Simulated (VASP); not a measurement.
# CrAuS2 (P1) in VASP: a series of runs, part 2 of 2

VASP 6.6.1. The steps go on from the part before.

## 3. Single point, r2SCAN

The input, POSCAR:

```
CrAuS2
1.0
    1.6920920000      2.9249600000      0.0028510000
   -1.6905440000      2.9240660000      0.0021470000
   -1.6896130000      0.9803160000      6.9456830000
Au Cr S
1 1 2
Direct
    0.7501300000      0.3353090000      0.5083600000
    0.3397980000      0.3493990000      0.9919940000
    0.9484810000      0.1342740000      0.8094500000
    0.7299970000      0.5575700000      0.1997480000
```

The input, INCAR.step1:

```
SYSTEM = CrAuS2
PREC = Accurate
ENCUT = 520
ISMEAR = -1
SIGMA = 0.1
LREAL = .FALSE.
LASPH = .TRUE.
NELM = 100
NBANDS = 26
GGA = PE
ALGO = Normal
EDIFF = 1E-4
LWAVE = .TRUE.
LCHARG = .FALSE.
```

The input, INCAR.step2:

```
SYSTEM = CrAuS2
PREC = Accurate
ENCUT = 520
EDIFF = 1E-7
ISMEAR = -1
SIGMA = 0.1
LREAL = .FALSE.
LASPH = .TRUE.
NELM = 100
ALGO = Normal
ISIF = 2
LWAVE = .FALSE.
LCHARG = .FALSE.
METAGGA = R2SCAN
LMIXTAU = .TRUE.
NBANDS = 26
ISTART = 1
```

The input, KPOINTS:

```
Automatic mesh
0
Gamma
  6 6 3
  0.5 0 0.5
```

Potentials or basis: VASP PAW PBE potentials, release 64 (Au, Cr_pv, S).

On the command line:

```
$ cat potpaw_PBE.64/Au/POTCAR potpaw_PBE.64/Cr_pv/POTCAR potpaw_PBE.64/S/POTCAR > POTCAR
$ cp INCAR.step1 INCAR
$ mpirun -np 1 vasp_std > vasp.out
$ cp INCAR.step2 INCAR
$ mpirun -np 1 vasp_std > vasp.out
```

OUTCAR:

```text
SYSTEM = CrAuS2
   PREC = Accurate
   ENCUT = 520
   EDIFF = 1E-7
   ISMEAR = -1
   LREAL = .FALSE.
   LASPH = .TRUE.
   NELM = 100
   ISIF = 2
   METAGGA = R2SCAN
   ISTART = 1

 ion  position               nearest neighbor table
   1  0.750  0.335  0.508-   3 2.12   4 2.17
   2  0.340  0.349  0.992-   3 2.32   3 2.33   3 2.33   4 2.40   4 2.43   4 2.46
   3  0.948  0.134  0.809-   1 2.12   2 2.32   2 2.33   2 2.33
   4  0.730  0.558  0.200-   1 2.17   2 2.40   2 2.43   2 2.46

  LATTYP: Found a triclinic cell.
 ALAT       =     3.3775887254
 B/A-ratio  =     1.0014943992
 C/A-ratio  =     2.1347976809
 COS(alpha) =     0.0002582890
 COS(beta)  =     0.2328291050
 COS(gamma) =     0.5002890496

  Lattice vectors:

 A1 = (   1.6905440000,  -2.9240660000,  -0.0021470000)
 A2 = (   3.3826360000,   0.0008940000,   0.0007040000)
 A3 = (   0.0009310000,  -1.9437500000,   6.9435360000)

Analysis of symmetry for initial positions (statically):
=====================================================================
 Subroutine PRICEL returns:
 Original cell was already a primitive cell.

 Routine SETGRP: Setting up the symmetry group for a
 triclinic supercell.

 Subroutine GETGRP returns: Found  1 space group operations
 (whereof  1 operations were pure point group operations)
 out of a pool of  2 trial point group operations.

The static configuration has the point symmetry C_1 .

Analysis of symmetry for dynamics (positions and initial velocities):
=====================================================================
 Subroutine PRICEL returns:
 Original cell was already a primitive cell.

 Routine SETGRP: Setting up the symmetry group for a
 triclinic supercell.

 Subroutine GETGRP returns: Found  1 space group operations
 (whereof  1 operations were pure point group operations)
 out of a pool of  2 trial point group operations.

The dynamic configuration has the point symmetry C_1 .

 Subroutine INISYM returns: Found  1 space group operations
 (whereof  1 operations are pure point group operations),
 and found     1 'primitive' translations

----------------------------------------------------------------------------------------

                                     Primitive cell

  volume of cell :      68.7058

  direct lattice vectors                    reciprocal lattice vectors
     1.692092000  2.924960000  0.002851000     0.295572334  0.170849576  0.047787422
    -1.690544000  2.924066000  0.002147000    -0.295652667  0.171128979 -0.096073930
    -1.689613000  0.980316000  6.945683000    -0.000029934 -0.000123027  0.143984404

  length of vectors
     3.379138125  3.377588725  7.215145451     0.344726297  0.354860292  0.143984460

  position of ions in fractional coordinates (direct lattice)
     0.750130000  0.335309000  0.508360000
     0.339798000  0.349399000  0.991994000
     0.948481000  0.134274000  0.809450000
     0.729997000  0.557570000  0.199748000

  ion indices of the primitive-cell ions
   primitive index   ion index
                 1           1
                 2           2
                 3           3
                 4           4

----------------------------------------------------------------------------------------

 KPOINTS: Automatic mesh

Automatic generation of k-mesh.
 Grid dimensions read from file:
 generate k-points for:    6    6    3

 Generating k-lattice:

  Cartesian coordinates                     Fractional coordinates (reciprocal lattice)
     0.049262056  0.028474929  0.007964570     0.166666667 -0.000000000 -0.000000000
    -0.049275444  0.028521497 -0.016012322     0.000000000  0.166666667  0.000000000
    -0.000009978 -0.000041009  0.047994801     0.000000000  0.000000000  0.333333333

  Length of vectors
     0.057454383  0.059143382  0.047994820

  Shift w.r.t. Gamma in fractional coordinates (k-lattice)
     0.500000000  0.000000000  0.500000000

 Subroutine IBZKPT returns following result:
 ===========================================

 Found     54 irreducible k-points:

 Following reciprocal coordinates:
            Coordinates               Weight
  0.083333 -0.000000  0.166667      2.000000
  0.250000  0.000000  0.166667      2.000000
  0.416667  0.000000  0.166667      2.000000
 -0.416667  0.000000  0.166667      2.000000
 -0.250000  0.000000  0.166667      2.000000
 -0.083333  0.000000  0.166667      2.000000
[... 16 lines left out ...]
 -0.250000  0.500000  0.166667      2.000000
 -0.083333  0.500000  0.166667      2.000000
 [... further k-points ...]
   k-points           NKPTS =     54   k-points in BZ     NKDIM =     54   number of bands    NBANDS=     26
   number of dos      NEDOS =    301   number of ions     NIONS =      4
   total plane-waves  NPLWV =  42336
   dimension x,y,z NGX =    28 NGY =   28 NGZ =   54
   dimension x,y,z NGXF=    56 NGYF=   56 NGZF=  108
   ions per type =               1   1   2
   NGX,Y,Z   is equivalent  to a cutoff of  13.78, 13.78, 12.44 a.u.
   NGXF,Y,Z  is equivalent  to a cutoff of  27.55, 27.56, 24.88 a.u.
 SYSTEM =  CrAuS2
   PREC   = accura    normal or accurate (medium, high low for compatibility)
   ISTART =      1    job   : 0-new  1-cont  2-samecut
   ICHARG =      0    charge: 1-file 2-atom 10-const
   ISPIN  =      1    spin polarized calculation?
   LNONCOLLINEAR =      F non collinear calculations
   LSORBIT =      F    spin-orbit coupling
   LASPH  =      T    aspherical Exc in radial PAW
   ENCUT  =  520.0 eV  38.22 Ry    6.18 a.u.   6.28  6.28 13.42*2*pi/ulx,y,z
   NELM   =    100;   NELMIN=  2; NELMDL=  0     # of ELM steps
   EDIFF  = 0.1E-06   stopping-criterion for ELM
   LREAL  =      F    real-space projection
   EDIFFG = 0.1E-05   stopping-criterion for IOM
   NSW    =      0    number of steps for IOM
   IBRION =     -1    ionic relax: 0-MD 1-quasi-New 2-CG
   NFREE  =      0    steps in history (QN), initial steepest desc. (CG)
   ISIF   =      2    stress and relaxation
   ISYM   =      2    0-nonsym 1-usesym 2-fastsym
   POTIM  = 0.5000    time-step for ionic-motion
   TEBEG  =    0.0;   TEEND  =   0.0 temperature during run
   PSTRESS=    0.0 pullay stress
   NELECT =      35.0000    total number of electrons
   NUPDOWN=      -1.0000    fix difference up-down
   EMIN   =  10.00;   EMAX   =-10.00  energy-range for DOS
   EFERMI =   0.00;   METHOD = LEGACY
   ISMEAR =    -1;   SIGMA  =   0.10  broadening in eV -4-tet -1-fermi 0-gaus
   EFERMI_NEDOS =   21; number of points for ismear=-14 and -15
   IALGO  =     38    algorithm
   IMIX   =      4    mixing-type and parameters
     AMIX     =   0.40;   BMIX     =  1.00
     AMIX_MAG =   1.60;   BMIX_MAG =  1.00
  volume/ion in A,a.u.               =      17.18       115.91
  Fermi-wavevector in a.u.,A,eV,Ry     =   1.307474  2.470768 23.259000  1.709488
  Thomas-Fermi vector in A             =   2.438206
   LORBIT       =      0    0 simple, 1 ext, 2 COOP (PROOUT), +10 PAW based schemes
   METAGGA = R2SCAN    functional components
   LHFCALC =     F    Hartree Fock is set to
   AEXX    =    0.0000 exact exchange contribution
   IVDW    =     0    specifies the selected vdW correction
   LEPSILON=     F    determine dielectric tensor
   LRPA    =     F    only Hartree local field effects (RPA)
 non-spin polarized calculation
  energy-cutoff  :      520.00
  volume of cell :       68.71
 maximum number of plane-waves:      1865
 NGX is ok and might be reduce to    28
   NGX = 13   NGY = 13   NGZ = 27

 number of electron      35.0000000 magnetization

 Free energy of the ion-electron system (eV)
  ---------------------------------------------------
  ext. energy  EPLUGINS =         0.00000000
  ---------------------------------------------------
  free energy    TOTEN  =       -82.27789053 eV

  energy without entropy =      -82.10696231  energy(sigma->0) =      -82.19242642

 E-fermi :   7.1951     XC(G=0): -11.7528

 val. band max:        7.1875703283   @ k =  -0.2500  -0.3333   0.1667
 cond. band min:       7.2087035565   @ k =   0.0833   0.1667   0.5000
 fundamental gap:      0.0211332282
 Fermi energy:         7.1951217205

 k-point     1 :       0.0833   -0.0000    0.1667
  band No.  band energies     occupation
      1     -37.8735      2.00000
      2     -37.8625      2.00000
      3     -37.7386      2.00000
      4      -8.8084      2.00000
      5      -7.3864      2.00000
      6      -1.3731      2.00000
[... 18 lines left out ...]
     25      15.2895      0.00000
     26      15.8700      0.00000
[... 644 lines left out ...]
      4      -7.5607      2.00000
      5      -6.7710      2.00000
      6      -0.5232      2.00000
[... 18 lines left out ...]
     25      13.9973      0.00000
     26      14.3810      0.00000

 [... further k-points ...]
[... 5 lines left out ...]
  --------------------------------------------------------------------------------------
  -------------------------------------------------------------------------------------
  Total       -1.9739523     -2.1281702     11.3883323     -0.1412500      0.0922041      0.5294673
  in kB      -46.0313693    -49.6276385    265.5689987     -3.2938645      2.1501428     12.3468554
  external PRESSURE =      56.6366636 kB  Pullay stress =       0.0000000 kB

 VOLUME and BASIS-vectors are now :
 -----------------------------------------------------------------------------
  energy-cutoff  :      520.00
  volume of cell :       68.71
      direct lattice vectors                 reciprocal lattice vectors
     1.692092000  2.924960000  0.002851000     0.295572334  0.170849576  0.047787422
    -1.690544000  2.924066000  0.002147000    -0.295652667  0.171128979 -0.096073930
    -1.689613000  0.980316000  6.945683000    -0.000029934 -0.000123027  0.143984404

 POSITION                                       TOTAL-FORCE (eV/Angst)
 -----------------------------------------------------------------------------------
     -0.15650      3.67292      3.53377         0.057331      0.170628     -1.018162
     -1.69179      2.98803      6.89179        -0.006010      0.076653      1.237649
      0.01026      3.96041      5.62518        -0.079610     -0.067388      3.231505
     -0.04487      3.96140      1.39066         0.028289     -0.179893     -3.450993
 -----------------------------------------------------------------------------------
    total drift:                               -0.002549      0.001635      0.006064

  FREE ENERGIE OF THE ION-ELECTRON SYSTEM (eV)
  ---------------------------------------------------
  free  energy   TOTEN  =       -82.2778905263 eV

  energy  without entropy=      -82.1069623095  energy(sigma->0) =      -82.19242642
```

Run time: 6.5 min. Hardware: 1 thread of Intel Xeon Platinum 8259CL at 2.50GHz (Skylake/Cascade Lake), shared host; peak memory 0.27 GiB.

Results:

* Free energy: -82.2779 eV
* Pressure: 5.7 GPa
* Largest force: 3.456 eV/Å

Forces on the atoms (eV/Å):
```
Au   0.057  0.171 -1.018
Cr  -0.006  0.077  1.238
S   -0.080 -0.067  3.232
S    0.028 -0.180 -3.451
```

Stress tensor (GPa, compression positive):
```
-4.60 -0.33  1.23
-0.33 -4.96  0.22
 1.23  0.22 26.56
```

Levels at points of the mesh, in eV from the Fermi level:
```
           k point  band 15  band 16  band 17  band 18  band 19  band 20
(0.08, 0.00, 0.17)    -1.49    -1.29    -0.66    -0.33    -0.16     2.35
```

Caveat: the k points lie up to 0.37 Å⁻¹ apart; the PAW data sets were made with another functional, which shifts forces and pressure a little; spin-orbit coupling is left out, which moves the levels of the heavy elements; the run has no spin polarisation.
